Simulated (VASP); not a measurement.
Data:

```
AuIn2
1.0
    0.00000     3.28799     3.28799
    3.28799     0.00000     3.28799
    3.28799     3.28799     0.00000
In Au
2 1
Direct
  0.75000   0.75000   0.75000
  0.25000   0.25000   0.25000
  0.00000   0.00000   0.00000
```

The numbers are results of PBE GGA, VASP's PBE PAW potentials (set 64) (plane waves; VASP), not measurements. Numerical set-up: 400 eV cut-off, 12×12×12 Γ-centred mesh, first-order Methfessel-Paxton smearing of 0.10 eV, potentials In_d Au.

Problem. Give the stress tensor in GPa (positive for a compressed cell).

Solution. 
```
3.15  0.00  0.00
0.00  3.15  0.00
0.00  0.00  3.15
```
The pressure is its mean diagonal, 3.15 GPa.

The structure comes from a computed database's In2Au entry (Fm-3m); how it stands against other phases isn't given here. The cell was not relaxed at this level. The run is one of a series of settings (KPOINTS 12×12×12 Γ-centred mesh against the base run), some of them coarse on purpose. The electron count is odd and the run is not spin-polarised, which forces a metal.
